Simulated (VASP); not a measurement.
## ZrC with PBE + D3(BJ): from relaxation to properties

What structure does ZrC take at this level, and what are its properties? The steps: rough relaxation of the start cell, relaxing cell and atoms (PBE + D3(BJ)), density, ELF and potential (PBE + D3(BJ)), bands along the symmetry lines (PBE + D3(BJ)), total and projected DOS (PBE + D3(BJ)), bands along the symmetry lines (PBE + D3(BJ) + SOC), optical spectrum (PBE + D3(BJ)) and bands along the symmetry lines (PBE + D3(BJ)), changed input. The cell is invented: it takes the structure of a Materials Project entry for ZrTiC2 (space group 123 there), with some of its atoms replaced by other elements, volume scaled by an estimate. It may not be a known or stable phase.

Method: PBE with D3(BJ); plane waves and PAW (Zr_sv, C), in the first sound run; inputs show where later runs differ, in VASP 6.6.1.

## Step 1: The starting structure

Before any relaxation, the start is as follows. Symmetry: I4/mmm, No. 139, tetragonal system. Conventional cell: a = 3.343 Å, b = 3.343 Å, c = 4.704 Å, α = 90.00°, β = 90.00°, γ = 90.00°. Zr has 6 C at 2.35 to 2.36 Å nearest. Nearest to C lie 6 Zr at 2.35 to 2.36 Å. It derives from ZrTiC2. it takes the structure of a Materials Project entry for ZrTiC2 (space group 123 there), with some of its atoms replaced by other elements, volume scaled by an estimate. Farther neighbours are not listed.

As a file:

```cif
data_structure
_symmetry_space_group_name_H-M 'P 1'
_symmetry_Int_Tables_number 1
_cell_length_a 3.3346
_cell_length_b 3.3346
_cell_length_c 3.3346
_cell_angle_alpha 119.831
_cell_angle_beta 119.831
_cell_angle_gamma 90.293
_cell_volume 26.28
loop_
_atom_site_label
_atom_site_type_symbol
_atom_site_fract_x
_atom_site_fract_y
_atom_site_fract_z
_atom_site_occupancy
Zr1 Zr 0.50000 0.50000 0.00000 1
C2 C 0.00000 0.00000 0.00000 1
```

## Step 2: Rough relaxation of the start cell

The start is only an estimate, so a cheap relaxation brings it near a minimum before any careful run. PBE, the usual starting point, adds the gradient of the density. A dispersion term adds the long-range attraction that semilocal functionals lack. D3 with Becke-Johnson damping keeps a finite attraction at short range.

Contents of INCAR:

```
SYSTEM = ZrC
PREC = Normal
ENCUT = 520
EDIFF = 1E-05
NELM = 60
ISMEAR = -1
SIGMA = 0.05
LREAL = .FALSE.
ALGO = Fast
GGA = PE
IVDW = 12
NBANDS = 14
LORBIT = 11
LWAVE = .FALSE.
LCHARG = .FALSE.
IBRION = 2
NSW = 40
ISIF = 3
EDIFFG = -0.04
```

Contents of POSCAR:

```
ZrC
1.0
   -1.6715300000      1.6715300000      2.3518570000
    1.6715300000     -1.6715300000      2.3518570000
    1.6715300000      1.6715300000     -2.3518570000
Zr C
1 1
Direct
    0.5000000000      0.5000000000      0.0000000000
    0.0000000000      0.0000000000      0.0000000000
```

Contents of KPOINTS:

```
Automatic mesh
0
Gamma
7 7 7
0 0 0
```

Potentials, in the order of the species: Zr_sv and C (PBE family, release 64).

The run is started by

```bash
mpirun -np 1 vasp_std
```

The program printed:

```text
[banner, memory and clock lines left out]
running    1 mpi-ranks, on    1 nodes
 distrk:  each k-point on    1 cores,    1 groups
 distr:  one band on    1 cores,    1 groups

 POSCAR found type information on POSCAR ZrC
 POSCAR found :  2 types and       2 ions
 LDA part: xc-table for (Slater+PW92), standard interpolation
 POSCAR, INCAR and KPOINTS ok, starting setup
 FFT: planning ... GRIDC
 FFT: planning ... GRID_SOFT
 FFT: planning ... GRID
 WAVECAR not read
 entering main loop
       N       E                     dE             d eps       ncg     rms          rms(c)
DAV:   1     0.103027442474E+03    0.10303E+03   -0.87077E+03  1120   0.115E+03
DAV:   2    -0.161658323406E+02   -0.11919E+03   -0.11229E+03  1396   0.305E+02
DAV:   3    -0.227754941315E+02   -0.66097E+01   -0.65598E+01  1876   0.612E+01
DAV:   4    -0.229426890372E+02   -0.16719E+00   -0.16713E+00  1358   0.646E+00
DAV:   5    -0.229444636513E+02   -0.17746E-02   -0.17746E-02  1518   0.647E-01    0.199E+01
RMM:   6    -0.195861754599E+02    0.33583E+01   -0.56382E+00  1142   0.141E+01    0.776E+00
RMM:   7    -0.194512141052E+02    0.13496E+00   -0.37632E-01  1268   0.454E+00    0.562E+00
RMM:   8    -0.194509166112E+02    0.29749E-03   -0.25761E-01  1254   0.333E+00    0.213E+00
RMM:   9    -0.194520262723E+02   -0.11097E-02   -0.93065E-02  1331   0.174E+00    0.749E-01
RMM:  10    -0.194554542696E+02   -0.34280E-02   -0.31093E-02  1422   0.799E-01    0.482E-01
RMM:  11    -0.194566332202E+02   -0.11790E-02   -0.10826E-02  1426   0.524E-01    0.190E-01
RMM:  12    -0.194569536699E+02   -0.32045E-03   -0.27994E-03  1445   0.262E-01    0.423E-02
RMM:  13    -0.194570626070E+02   -0.10894E-03   -0.93191E-04  1415   0.147E-01    0.225E-02
RMM:  14    -0.194571003769E+02   -0.37770E-04   -0.29715E-04  1235   0.842E-02    0.171E-02
RMM:  15    -0.194571146729E+02   -0.14296E-04   -0.11479E-04  1124   0.565E-02    0.307E-03
RMM:  16    -0.194571204395E+02   -0.57666E-05   -0.53136E-05   998   0.355E-02
   1 F= -.20246309E+02 E0= -.20244395E+02  d E =-.202463E+02
 curvature:   0.00 expect dE= 0.000E+00 dE for cont linesearch  0.000E+00
 trial: gam= 0.00000 g(F)=  0.232E-58 g(S)=  0.789E-01 ort = 0.000E+00 (trialstep = 0.100E+01)
 search vector abs. value=  0.789E-01
 bond charge predicted
       N       E                     dE             d eps       ncg     rms          rms(c)
DAV:   1    -0.199345977875E+02   -0.47748E+00   -0.18759E+01  1222   0.441E+01    0.101E+01
RMM:   2    -0.194248793289E+02    0.50972E+00   -0.89652E-01  1131   0.951E+00    0.311E+00
RMM:   3    -0.193206170136E+02    0.10426E+00   -0.52966E-01  1253   0.586E+00    0.152E+00
RMM:   4    -0.193437795286E+02   -0.23163E-01   -0.19493E-01  1390   0.249E+00    0.864E-01
RMM:   5    -0.193556733987E+02   -0.11894E-01   -0.56317E-02  1474   0.980E-01    0.466E-01
RMM:   6    -0.193628694977E+02   -0.71961E-02   -0.21465E-02  1491   0.696E-01    0.140E-01
RMM:   7    -0.193648723878E+02   -0.20029E-02   -0.10208E-02  1496   0.464E-01    0.258E-02
RMM:   8    -0.193652049710E+02   -0.33258E-03   -0.24168E-03  1501   0.239E-01    0.480E-02
RMM:   9    -0.193653108104E+02   -0.10584E-03   -0.77326E-04  1426   0.136E-01    0.273E-02
RMM:  10    -0.193653418053E+02   -0.30995E-04   -0.23799E-04  1226   0.842E-02    0.624E-03
RMM:  11    -0.193653554340E+02   -0.13629E-04   -0.97087E-05  1119   0.529E-02    0.446E-03
RMM:  12    -0.193653608280E+02   -0.53939E-05   -0.41258E-05   990   0.351E-02
   2 F= -.20219714E+02 E0= -.20218381E+02  d E =0.265952E-01
[...]
3 F= -.20261807E+02 E0= -.20260113E+02  d E =-.154977E-01
[...]
4 F= -.20261811E+02 E0= -.20260123E+02  d E =-.155025E-01
[...]
5 F= -.20261802E+02 E0= -.20260118E+02  d E =-.154927E-01
 curvature:  -0.52 expect dE=-0.214E-03 dE for cont linesearch -0.633E-05
 ZBRENT: accuracy reached
 trial: gam= 0.01755 g(F)=  0.384E-59 g(S)=  0.409E-03 ort =-0.977E-03 (trialstep = 0.879E+00)
 search vector abs. value=  0.399E-03
 bond charge predicted
       N       E                     dE             d eps       ncg     rms          rms(c)
DAV:   1    -0.194489600391E+02   -0.13630E-02   -0.41798E-02  1192   0.191E+00    0.181E-01
RMM:   2    -0.194481645895E+02    0.79545E-03   -0.83028E-04  1173   0.252E-01    0.893E-02
RMM:   3    -0.194479000890E+02    0.26450E-03   -0.46666E-04  1178   0.176E-01    0.154E-02
RMM:   4    -0.194479079998E+02   -0.79108E-05   -0.83974E-05  1055   0.639E-02
   6 F= -.20261923E+02 E0= -.20260235E+02  d E =-.121084E-03
 trial-energy change:   -0.000121  1 .order   -0.000137   -0.000344    0.000071
 step:   0.7296(harm=  0.7296)  dis= 0.00000  next Energy=   -20.261944 (dE=-0.143E-03)
 reached required accuracy - stopping structural energy minimisation
```

It took 14 s on 1 MPI rank of Intel Xeon 6975P-C (Granite Rapids), shared host; peak memory 0.14 GiB.

Lines that name or quote the potential files are left out of all logs, and their timing lines are given in words.

From OUTCAR (step 2):

```text
ion  position               nearest neighbor table
   1  0.500  0.500  0.000-   2 2.35   2 2.35   2 2.36   2 2.36   2 2.36   2 2.36
   2  0.000  0.000  0.000-   1 2.35   1 2.35   1 2.36   1 2.36   1 2.36   1 2.36

  LATTYP: Found a body centered tetragonal cell.
 ALAT       =     3.3430600000
 C/A-ratio  =     1.4070085491

 Subroutine GETGRP returns: Found 16 space group operations
 (whereof 16 operations were pure point group operations)

The static configuration has the point symmetry D_4h.

 Found     40 irreducible k-points:

   k-points           NKPTS =     40   k-points in BZ     NKDIM =     40   number of bands    NBANDS=     14

   dimension x,y,z NGX =    20 NGY =   20 NGZ =   20
   dimension x,y,z NGXF=    40 NGYF=   40 NGZF=   40

   ENCUT  =  520.0 eV  38.22 Ry    6.18 a.u.   6.20  6.20  6.20*2*pi/ulx,y,z

   NELECT =      16.0000    total number of electrons

 k-points in reciprocal lattice and weights: Automatic mesh
   0.00000000  0.00000000  0.00000000       0.003
   0.14285714  0.00000000  0.00000000       0.023
   0.28571429  0.00000000  0.00000000       0.023
   0.42857143  0.00000000  0.00000000       0.023
   0.14285714  0.14285714  0.00000000       0.023
   0.28571429  0.14285714  0.00000000       0.047
   0.42857143  0.14285714  0.00000000       0.047
  -0.42857143  0.14285714 -0.00000000       0.047
  -0.28571429  0.14285714  0.00000000       0.047
[...]
-0.42857143  0.42857143  0.42857143       0.012
  -0.42857143 -0.42857143  0.42857143       0.006

 Edisp (eV)   -0.81421

 average (electrostatic) potential at core
       1 -72.9742       2 -43.8213

 E-fermi :   9.7792

 k-point     1 :       0.0000    0.0000    0.0000
  band No.  band energies     occupation
      1     -38.2245      2.00000
      2     -15.9238      2.00000
      3     -15.9228      2.00000
      4     -15.9228      2.00000
      5      -1.5501      2.00000
      6      10.7548      0.00000
      7      10.7596      0.00000
      8      10.7596      0.00000
      9      10.9079      0.00000
     10      10.9160      0.00000
    ...

 k-point     2 :       0.1429    0.0000    0.0000
  band No.  band energies     occupation
    ...
      4     -15.9386      2.00000
      5      -1.0876      2.00000
      6       8.7571      2.00000
      7       9.1889      1.99999
      8       9.1928      1.99998
      9      11.5334      0.00000
     10      11.5363      0.00000
     11      12.0007      0.00000
     12      14.5860      0.00000
     13      14.5971      0.00000
    ...

 k-point     3 :       0.2857    0.0000    0.0000
  band No.  band energies     occupation
    ...
      4     -15.9737      2.00000
      5       0.0724      2.00000
      6       6.5087      2.00000
      7       7.7056      2.00000
      8       7.7081      2.00000
      9      12.7778      0.00000
     10      12.7781      0.00000
     11      12.9151      0.00000
     12      17.4176      0.00000
     13      17.4315      0.00000
    ...

 Edisp (eV)   -0.81401

  Total       0.03922     0.03922     0.00456     0.00000     0.00000     0.00000
  in kB       2.46279     2.46279     0.28617     0.00000     0.00000     0.00000
  external pressure =        1.74 kB  Pullay stress =        0.00 kB

  energy-cutoff  :      520.00
  volume of cell :       25.52
      direct lattice vectors                 reciprocal lattice vectors
    -1.651798256  1.651798256  2.337932260     0.000000000  0.302700404  0.213864195
     1.651798256 -1.651798256  2.337932260     0.302700404  0.000000000  0.213864195
     1.651798256  1.651798256 -2.337932260     0.302700404  0.302700404  0.000000000

 POSITION                                       TOTAL-FORCE (eV/Angst)
 -----------------------------------------------------------------------------------
      0.00000      0.00000      2.33793        -0.000000      0.000000      0.000000
      1.65180      1.65180      2.33793         0.000000      0.000000     -0.000000
 -----------------------------------------------------------------------------------
    total drift:                               -0.000000     -0.000000      0.000000

  FREE ENERGIE OF THE ION-ELECTRON SYSTEM (eV)
  ---------------------------------------------------
  free  energy   TOTEN  =       -20.2619225855 eV

  energy  without entropy=      -20.2585483460  energy(sigma->0) =      -20.26023547

 reached required accuracy - stopping structural energy minimisation

 total charge
# of ion       s       p       d       tot
------------------------------------------
    1        2.178   6.047   1.650   9.875
    2        0.888   1.486   0.000   2.373
--------------------------------------------------
tot          3.065   7.533   1.650  12.249

[... 3 further parts left out ...]
```

CONTCAR:

```
ZrC
   1.00000000000000
    -1.6517982563583442    1.6517982563583442    2.3379322603204282
     1.6517982563583442   -1.6517982563583442    2.3379322603204282
     1.6517982563583442    1.6517982563583442   -2.3379322603204282
  Zr              C
     1     1
Direct
     0.5000000000000000    0.5000000000000000    0.0000000000000000
     1.0000000000000000    1.0000000000000000    1.0000000000000000
```

The k-mesh is coarse for a metal. This relaxation is a rough one on cheap settings, only to bring the start near its minimum. Dispersion corrections of this kind ignore metallic screening and tend to overbind metals. The run keeps the 16 symmetry operations of its start, so it cannot find a distortion of lower symmetry.

Relaxation path:

| step | energy less that of the first step (eV) | largest force (eV/Å) | pressure (GPa) | volume (Å³) |
| --- | --- | --- | --- | --- |
| 1 | 0.0000 | 0.0000 | -6.32 | 26.28 |
| 2 | 0.0266 | 0.0000 | 11.96 | 24.36 |
| 3 | -0.0155 | 0.0000 | -0.03 | 25.54 |
| 4 | -0.0155 | 0.0000 | 0.02 | 25.52 |
| 5 | -0.0155 | 0.0000 | 0.14 | 25.51 |
| 6 | -0.0156 | 0.0000 | 0.17 | 25.52 |

```csv
cell as run,before,after,change
a (Å),3.335,3.305,-0.9 %
b (Å),3.335,3.305,-0.9 %
c (Å),3.335,3.305,-0.9 %
α (°),119.83,120.03,+0.2 %
β (°),119.83,120.03,+0.2 %
γ (°),90.29,89.95,-0.4 %
volume (Å³/atom),13.14,12.76,-2.9 %
```

Final coordinates:

```xyz
2
Lattice="-1.6518 1.6518 2.3379 1.6518 -1.6518 2.3379 1.6518 1.6518 -2.3379" Properties=species:S:1:pos:R:3 pbc="T T T"
Zr    0.0000    0.0000    2.3379
C     0.0000    0.0000    0.0000
```

Numbers from this step:

```
electrons                       : 16
bands                           : 14
irreducible k-points            : 40
symmetry operations             : 16
free energy (TOTEN)             : -20.26 eV
energy at zero smearing         : -20.26 eV
Fermi energy                    : 9.779 eV
pressure                        : 0.1737 GPa
metallic                        : yes
SCF cycles over all ionic steps : 48
```

It ends with forces that vanish by symmetry and a pressure of 0.17 GPa.

[end of part 1 of 5]

[Lines on the potential files, build, host, timing and source positions are cut from VASP's logs without a mark.]

[Logs are printed without paths, hosts, clocks, repeated set-up lines and the standing remarks that a program may print on its own settings, such as how far it seeks lower states.]

[Hosts, paths, dates, database ids (printed as entryN), source tags and the programs' standing remarks are cut or masked in the printed files.]

[A measured line is paired with the nearest computed mode of its activity, which favours agreement.]

[In band tables of VASP the shares of atoms and orbitals are scaled to a sum of 1 inside the atoms' spheres.]
